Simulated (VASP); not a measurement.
## TiRuC2 with PBEsol + D4: from relaxation to properties

What structure does TiRuC2 take at this level, and what are its properties? The steps: rough relaxation of the start cell, full relaxation (PBEsol + D4), density, ELF and potential (PBEsol + D4), bands along the symmetry lines (PBEsol + D4), total and projected DOS (PBEsol + D4), band structure (TB-mBJ), core-level energies (PBEsol + D4) and field gradients at the nuclei (PBEsol + D4). The cell is invented: it takes the structure of a Materials Project entry for ZrTiC2 (space group 166 there), with some of its atoms replaced by other elements, volume scaled by an estimate. It may not be a known or stable phase. Left out of this account: 1 further run (relaxation: it shows nothing beyond the runs told). The atoms of the start are displaced at random from the sites of a R-3m cell.

Program: VASP 6.6.1. Level of theory: PBEsol with D4; plane waves and PAW (Ru_pv, Ti_sv, C). Results are calculated unless marked as measured.

**1. Set-up**

Before any relaxation, the start is as follows. Symmetry: P1, No. 1, triclinic system. Conventional cell: a = 3.078 Å, b = 3.078 Å, c = 5.294 Å, α = 73.10°, β = 73.10°, γ = 60.00°. Ru has 6 C at 2.20 to 2.24 Å nearest. Ti has 6 C at 2.09 to 2.14 Å nearest. Nearest to C lie 3 Ti at 2.09 to 2.14 Å and 3 Ru at 2.21 to 2.24 Å. Nearest to C lie 3 Ti at 2.12 to 2.14 Å and 3 Ru at 2.20 to 2.23 Å. It derives from ZrTiC2. it takes the structure of a Materials Project entry for ZrTiC2 (space group 166 there), with some of its atoms replaced by other elements, volume scaled by an estimate. Farther neighbours are not listed.

As a file:

```xyz
4
Lattice="1.5391 0.8886 4.9864 -1.5391 0.8886 4.9864 0.0000 -1.7772 4.9864" Properties=species:S:1:pos:R:3 pbc="T T T"
Ru    0.0041   -0.0031   -0.0007
Ti    0.0041    0.0092    7.4867
C    -0.0055   -0.0185    3.6436
C     0.0111    0.0182   11.2938
```

**2. Rough relaxation of the start cell**

The start is only an estimate, so a cheap relaxation brings it near a minimum before any careful run. PBEsol restores the gradient expansion of exchange and is tuned for the cells of solids. A dispersion term adds the long-range attraction that semilocal functionals lack. D4 lets the coefficients depend on atomic charges too.

INCAR reads:

```
SYSTEM = TiRuC2
PREC = Normal
ENCUT = 520
EDIFF = 1E-05
NELM = 60
ISMEAR = 0
SIGMA = 0.05
LREAL = .FALSE.
ALGO = Fast
GGA = PS
IVDW = 13
NBANDS = 23
LASPH = .TRUE.
LORBIT = 11
LWAVE = .FALSE.
LCHARG = .FALSE.
KPAR = 2
IBRION = 2
NSW = 40
ISIF = 3
EDIFFG = -0.04
```

POSCAR reads:

```
TiRuC2
1.0
    1.5391410000      0.8886230000      4.9863790000
   -1.5391410000      0.8886230000      4.9863790000
    0.0000000000     -1.7772460000      4.9863790000
Ru Ti C
1 1 2
Direct
    0.0007070000     -0.0019520000      0.0011140000
    0.5035440000      0.5008730000      0.4970180000
    0.2383110000      0.2418860000      0.2505080000
    0.7619870000      0.7547900000      0.7481540000
```

KPOINTS reads:

```
Automatic mesh
0
Gamma
6 6 6
0 0 0
```

PAW data sets: Ru_pv, Ti_sv and C (PBE family, release 64).

On the command line:

```console
> mpirun -np 2 vasp_std
```

The program printed:

```text
[banner, memory and clock lines left out]
running    2 mpi-ranks, on    1 nodes
 distrk:  each k-point on    1 cores,    2 groups
 distr:  one band on    1 cores,    1 groups

 POSCAR found type information on POSCAR RuTiC
 POSCAR found :  3 types and       4 ions
|                                                                             |
|               ----> ADVICE to this user running VASP <----                  |
|                                                                             |
|     You enforced a specific xc type in the INCAR file but a different       |
|     [... a line on the potential file left out ...]
|     I HOPE YOU KNOW WHAT YOU ARE DOING!                                     |
|                                                                             |

 LDA part: xc-table for (Slater+PW92), standard interpolation
 POSCAR, INCAR and KPOINTS ok, starting setup
 FFT: planning ... GRIDC
 FFT: planning ... GRID_SOFT
 FFT: planning ... GRID
 WAVECAR not read
 entering main loop
       N       E                     dE             d eps       ncg     rms          rms(c)
DAV:   1     0.359222179094E+03    0.35922E+03   -0.18032E+04  5160   0.169E+03
DAV:   2    -0.136639043156E+02   -0.37289E+03   -0.36076E+03  5467   0.491E+02
DAV:   3    -0.449736455184E+02   -0.31310E+02   -0.30333E+02  8948   0.123E+02
DAV:   4    -0.463435966392E+02   -0.13700E+01   -0.13621E+01  5971   0.224E+01
DAV:   5    -0.463954620882E+02   -0.51865E-01   -0.51859E-01  7682   0.399E+00    0.310E+01
RMM:   6    -0.416235651217E+02    0.47719E+01   -0.47524E+01  5822   0.472E+01    0.165E+01
RMM:   7    -0.382996056795E+02    0.33240E+01   -0.10262E+01  5921   0.214E+01    0.841E+00
RMM:   8    -0.378357007920E+02    0.46390E+00   -0.13433E+00  6039   0.946E+00    0.503E+00
RMM:   9    -0.377098764526E+02    0.12582E+00   -0.54731E-01  6793   0.406E+00    0.201E+00
RMM:  10    -0.377291029320E+02   -0.19226E-01   -0.26908E-01  6834   0.252E+00    0.753E-01
RMM:  11    -0.377337846803E+02   -0.46817E-02   -0.79139E-02  7335   0.147E+00    0.518E-01
RMM:  12    -0.377362990912E+02   -0.25144E-02   -0.25541E-02  7407   0.106E+00    0.198E-01
RMM:  13    -0.377370881583E+02   -0.78907E-03   -0.11294E-02  7340   0.540E-01    0.123E-01
RMM:  14    -0.377375880986E+02   -0.49994E-03   -0.53584E-03  7288   0.325E-01    0.100E-01
RMM:  15    -0.377378153678E+02   -0.22727E-03   -0.24549E-03  6996   0.226E-01    0.598E-02
RMM:  16    -0.377378841613E+02   -0.68794E-04   -0.95896E-04  6996   0.155E-01    0.234E-02
RMM:  17    -0.377379534752E+02   -0.69314E-04   -0.74032E-04  6432   0.112E-01    0.113E-02
RMM:  18    -0.377379772720E+02   -0.23797E-04   -0.27034E-04  5696   0.695E-02    0.417E-03
RMM:  19    -0.377379937726E+02   -0.16501E-04   -0.18249E-04  4933   0.495E-02    0.442E-03
RMM:  20    -0.377380005921E+02   -0.68195E-05   -0.83101E-05  4466   0.387E-02
   1 F= -.38490226E+02 E0= -.38488336E+02  d E =-.384902E+02
 curvature:   0.00 expect dE= 0.000E+00 dE for cont linesearch  0.000E+00
 trial: gam= 0.00000 g(F)=  0.317E+00 g(S)=  0.785E+00 ort = 0.000E+00 (trialstep = 0.100E+01)
 search vector abs. value=  0.110E+01
 bond charge predicted
       N       E                     dE             d eps       ncg     rms          rms(c)
DAV:   1    -0.493063104960E+02   -0.11568E+02   -0.28158E+02  5152   0.180E+02    0.440E+01
RMM:   2    -0.411928459929E+02    0.81135E+01   -0.50298E+01  5411   0.590E+01    0.129E+01
RMM:   3    -0.378296009234E+02    0.33632E+01   -0.80308E+00  5781   0.234E+01    0.556E+00
RMM:   4    -0.375166349200E+02    0.31297E+00   -0.20242E+00  6154   0.119E+01    0.323E+00
RMM:   5    -0.375013899821E+02    0.15245E-01   -0.14575E+00  6579   0.837E+00    0.212E+00
RMM:   6    -0.375368639377E+02   -0.35474E-01   -0.28135E-01  6866   0.413E+00    0.929E-01
RMM:   7    -0.375645756377E+02   -0.27712E-01   -0.16310E-01  7265   0.205E+00    0.510E-01
RMM:   8    -0.375764439883E+02   -0.11868E-01   -0.62884E-02  7458   0.135E+00    0.303E-01
RMM:   9    -0.375782129067E+02   -0.17689E-02   -0.27974E-02  7271   0.850E-01    0.127E-01
RMM:  10    -0.375792357041E+02   -0.10228E-02   -0.10648E-02  8093   0.429E-01    0.198E-01
RMM:  11    -0.375796262961E+02   -0.39059E-03   -0.37080E-03  7402   0.270E-01    0.255E-01
RMM:  12    -0.375797198433E+02   -0.93547E-04   -0.17400E-03  6831   0.203E-01    0.181E-01
RMM:  13    -0.375797812217E+02   -0.61378E-04   -0.95439E-04  6623   0.126E-01    0.178E-01
RMM:  14    -0.375798199712E+02   -0.38749E-04   -0.45046E-04  5945   0.802E-02    0.182E-01
RMM:  15    -0.375798401510E+02   -0.20180E-04   -0.23926E-04  5327   0.578E-02    0.184E-01
RMM:  16    -0.375798432422E+02   -0.30912E-05   -0.13722E-04  5522   0.588E-02    0.160E-01
RMM:  17    -0.375798359834E+02    0.72588E-05   -0.12813E-04  5716   0.746E-02    0.112E-01
RMM:  18    -0.375798361325E+02   -0.14916E-06   -0.57262E-05  5080   0.516E-02
   2 F= -.38496672E+02 E0= -.38494873E+02  d E =-.644585E-02
[... from here on, the cycles between the ionic steps are left out ...]
   3 F= -.38812735E+02 E0= -.38810344E+02  d E =-.322509E+00
   4 F= -.38921398E+02 E0= -.38919616E+02  d E =-.108663E+00
[...]
WARNING in EDDRMM: call to ZHEGV failed, returncode =   6  3      8
   5 F= -.38921918E+02 E0= -.38920122E+02  d E =-.109183E+00
   6 F= -.38922146E+02 E0= -.38920551E+02  d E =-.228087E-03
[...]
WARNING in EDDRMM: call to ZHEGV failed, returncode =   6  3     16
[...]
WARNING in EDDRMM: call to ZHEGV failed, returncode =   6  3     17
   7 F= -.38925099E+02 E0= -.38923406E+02  d E =-.318166E-02
   8 F= -.38925900E+02 E0= -.38924325E+02  d E =-.801110E-03
 trial-energy change:   -0.000801  1 .order   -0.000841   -0.001876    0.000195
 step:   0.7489(harm=  0.7489)  dis= 0.00305  next Energy=   -38.925949 (dE=-0.850E-03)
 bond charge predicted
       N       E                     dE             d eps       ncg     rms          rms(c)
DAV:   1    -0.381292710329E+02   -0.34690E-03   -0.27140E-03  6384   0.571E-01    0.670E-02
RMM:   2    -0.381292399117E+02    0.31121E-04   -0.27832E-04  5453   0.147E-01    0.432E-02
RMM:   3    -0.381292165114E+02    0.23400E-04   -0.49749E-05  4991   0.648E-02    0.172E-02
RMM:   4    -0.381292115164E+02    0.49951E-05   -0.21338E-05  3604   0.349E-02
   9 F= -.38925924E+02 E0= -.38924338E+02  d E =-.824300E-03
 curvature:  -0.44 expect dE=-0.819E-04 dE for cont linesearch -0.584E-05
 trial: gam= 0.16980 g(F)=  0.117E-03 g(S)=  0.673E-04 ort =-0.188E-03 (trialstep = 0.811E+00)
 search vector abs. value=  0.198E-03
 reached required accuracy - stopping structural energy minimisation
```

The job ended after 5.9 min (2 MPI ranks of Intel Xeon Platinum 8488C (Sapphire Rapids), shared host; peak memory 0.51 GiB).

The logs omit lines about the potential files and the build; timing stands in the text.

Parts of OUTCAR (step 2):

```text
ion  position               nearest neighbor table
   1  0.001  0.998  0.001-   4 2.20   3 2.21   4 2.22   3 2.23   4 2.23   3 2.24   2 3.05   2 3.06
                             2 3.06   2 3.06   2 3.06   2 3.08
   2  0.504  0.501  0.497-   3 2.09   3 2.11   4 2.12   4 2.13   3 2.14   4 2.14   1 3.05   1 3.06
                             1 3.06   1 3.06   1 3.06   1 3.08
   3  0.238  0.242  0.251-   2 2.09   2 2.11   2 2.14   1 2.21   1 2.23   1 2.24
   4  0.762  0.755  0.748-   2 2.12   2 2.13   2 2.14   1 2.20   1 2.22   1 2.23

  LATTYP: Found a trigonal (rhomboedric) cell.
 ALAT       =     5.2936359325
 COS(alpha) =     0.8309252823

 Subroutine GETGRP returns: Found  1 space group operations
 (whereof  1 operations were pure point group operations)

The static configuration has the point symmetry C_1 .

 Found    112 irreducible k-points:

   k-points           NKPTS =    112   k-points in BZ     NKDIM =    112   number of bands    NBANDS=     23

   dimension x,y,z NGX =    30 NGY =   30 NGZ =   30
   dimension x,y,z NGXF=    60 NGYF=   60 NGZF=   60

   ENCUT  =  520.0 eV  38.22 Ry    6.18 a.u.   9.84  9.84  9.84*2*pi/ulx,y,z

   NELECT =      34.0000    total number of electrons

 k-points in reciprocal lattice and weights: Automatic mesh
   0.00000000  0.00000000  0.00000000       0.005
   0.16666667  0.00000000 -0.00000000       0.009
   0.00000000  0.16666667 -0.00000000       0.009
   0.00000000  0.00000000  0.16666667       0.009
   0.33333333  0.00000000 -0.00000000       0.009
   0.00000000  0.33333333 -0.00000000       0.009
   0.00000000  0.00000000  0.33333333       0.009
   0.50000000 -0.00000000  0.00000000       0.005
  -0.00000000  0.50000000  0.00000000       0.005
[...]
0.50000000  0.33333333 -0.33333333       0.009
   0.50000000  0.50000000  0.50000000       0.005

 average (electrostatic) potential at core
       1 -68.6519       2 -69.3291       3 -43.6949       4 -43.7183

 E-fermi :  11.4655

 k-point     1 :       0.0000    0.0000    0.0000
  band No.  band energies     occupation
    ...
     13       8.8937      2.00000
     14       8.9089      2.00000
     15      10.2041      2.00000
     16      11.3547      1.99828
     17      11.3597      1.99723
     18      11.8292      0.00000
     19      11.8435      0.00000
     20      12.4574      0.00000
     21      13.3002      0.00000
     22      13.3088      0.00000
    ...

 k-point     2 :       0.1667    0.0000   -0.0000
  band No.  band energies     occupation
    ...
     13       7.8465      2.00000
     14       8.4238      2.00000
     15       9.0899      2.00000
     16      10.2246      2.00000
     17      11.1634      2.00000
     18      12.2821      0.00000
     19      12.6218      0.00000
     20      13.2622      0.00000
     21      13.7193      0.00000
     22      14.3416      0.00000
    ...

 k-point     3 :       0.0000    0.1667   -0.0000
  band No.  band energies     occupation
    ...
     13       7.8421      2.00000
     14       8.4305      2.00000
     15       9.0882      2.00000
     16      10.2263      2.00000
     17      11.1673      2.00000
     18      12.2779      0.00000
     19      12.6268      0.00000
     20      13.2563      0.00000
     21      13.7190      0.00000
     22      14.3417      0.00000
    ...

  DFT-D4 for vdW energy calculation

  Edisp (eV):   -0.79671

  Total       0.06458     0.01040     0.02883     0.01527     0.00021     0.00130
  in kB       2.69315     0.43388     1.20219     0.63666     0.00896     0.05420
  external pressure =        1.44 kB  Pullay stress =        0.00 kB

  energy-cutoff  :      520.00
  volume of cell :       38.42
      direct lattice vectors                 reciprocal lattice vectors
     1.540279926  0.891392668  4.669616619     0.324776290  0.187278527  0.071272424
    -1.539493556  0.892802333  4.669243463    -0.324622269  0.186981753  0.071383805
     0.001614038 -1.779599981  4.668799557    -0.000179993 -0.374310832  0.071512331

 POSITION                                       TOTAL-FORCE (eV/Angst)
 -----------------------------------------------------------------------------------
     -1.53587      0.89242      4.67101        -0.001831      0.014655     -0.018249
      0.00445      0.00553      7.00293         0.002502     -0.014880     -0.004046
      0.00359      0.00181      3.52003         0.002647      0.005778      0.036646
      0.00571      0.00577     10.47248        -0.003318     -0.005553     -0.014350
 -----------------------------------------------------------------------------------
    total drift:                                0.001368      0.000922     -0.002277

  FREE ENERGIE OF THE ION-ELECTRON SYSTEM (eV)
  ---------------------------------------------------
  free  energy   TOTEN  =       -38.9259235388 eV

  energy  without entropy=      -38.9227525800  energy(sigma->0) =      -38.92433806

 reached required accuracy - stopping structural energy minimisation

 total charge
# of ion       s       p       d       tot
------------------------------------------
    1        0.357   6.387   6.090  12.834
    2        2.190   6.246   2.039  10.475
    3        0.881   1.494   0.000   2.375
    4        0.881   1.495   0.000   2.376
--------------------------------------------------
tot          4.309  15.621   8.130  28.059

[... 3 further parts left out ...]
```

CONTCAR:

```
TiRuC2
   1.00000000000000
     1.5402799257433804    0.8913926681581548    4.6696166190842812
    -1.5394935556981069    0.8928023329378372    4.6692434629646540
     0.0016140384388692   -1.7795999807444867    4.6687995574900620
  Ru              Ti              C
     1     1     2
Direct
     0.0012320341170146    0.9988761201868953    0.0002704568949912
     0.5015956552891093    0.4994854014229915    0.4987249211602157
     0.2523865356393715    0.2504448962812866    0.2510476215665270
     0.7493347749545018    0.7467905821088233    0.7467510003782674
```

The k-mesh is coarse for a metal. This relaxation is a rough one on cheap settings, only to bring the start near its minimum. The PAW data sets were made with PBE, which is usual practice but a small mismatch for other functionals. Dispersion corrections of this kind ignore metallic screening and tend to overbind metals.

Relaxation path:

| step | energy less that of the first step (eV) | largest force (eV/Å) | pressure (GPa) | volume (Å³) |
| --- | --- | --- | --- | --- |
| 1 | 0.0000 | 1.8305 | -17.29 | 40.92 |
| 2 | -0.0064 | 0.2361 | 40.11 | 34.71 |
| 3 | -0.3225 | 1.2033 | 7.25 | 37.58 |
| 4 | -0.4312 | 0.1025 | 2.06 | 38.22 |
| 5 | -0.4317 | 0.1858 | 1.80 | 38.26 |
| 6 | -0.4319 | 0.1040 | -3.09 | 38.79 |
| 7 | -0.4349 | 0.0480 | -0.76 | 38.53 |
| 8 | -0.4357 | 0.0464 | 0.08 | 38.41 |
| 9 | -0.4357 | 0.0372 | 0.14 | 38.42 |

```csv
cell as run,before,after,change
a (Å),5.294,4.997,-5.6 %
b (Å),5.294,4.997,-5.6 %
c (Å),5.294,4.996,-5.6 %
α (°),33.81,35.96,+6.4 %
β (°),33.81,35.93,+6.3 %
γ (°),33.81,35.90,+6.2 %
volume (Å³/atom),10.23,9.60,-6.1 %
```

The atoms that moved most (Å, as changes of fractional coordinates times the final cell):

| atom | dx | dy | dz | length |
| --- | --- | --- | --- | --- |
| C3 | 0.009 | 0.019 | 0.108 | 0.110 |
| C4 | -0.007 | -0.016 | -0.103 | 0.104 |
| Ti2 | -0.001 | -0.006 | -0.008 | 0.010 |

The relaxed structure:

```
Ru Ti C
1.0
     1.54028    0.89139    4.66962
    -1.53949    0.89280    4.66924
     0.00161   -1.77960    4.66880
Ru Ti C
1 1 2
Direct
  0.00123 0.99888 0.00027
  0.50160 0.49949 0.49872
  0.25239 0.25044 0.25105
  0.74933 0.74679 0.74675
```

This step gave:

| Quantity | Value |
| --- | --- |
| electrons | 34 |
| bands | 23 |
| irreducible k-points | 112 |
| symmetry operations | 1 |
| free energy (TOTEN) | -38.93 eV |
| energy at zero smearing | -38.92 eV |
| Fermi energy | 11.47 eV |
| pressure | 0.1443 GPa |
| metallic | yes |
| SCF cycles over all ionic steps | 109 |

It ends with a largest force of 0.037 eV/Å and a pressure of 0.14 GPa.

(Part 1 of 4 ends here.)

[Lines on the potential files, build, host, timing and source positions are cut from VASP's logs without a mark.]

[Logs are printed without paths, hosts, clocks, repeated set-up lines and the standing remarks that a program may print on its own settings, such as how far it seeks lower states.]

[Hosts, paths, dates, database ids (printed as entryN), source tags and the programs' standing remarks are cut or masked in the printed files.]

[A measured line is paired with the nearest computed mode of its activity, which favours agreement.]

[In band tables of VASP the shares of atoms and orbitals are scaled to a sum of 1 inside the atoms' spheres.]
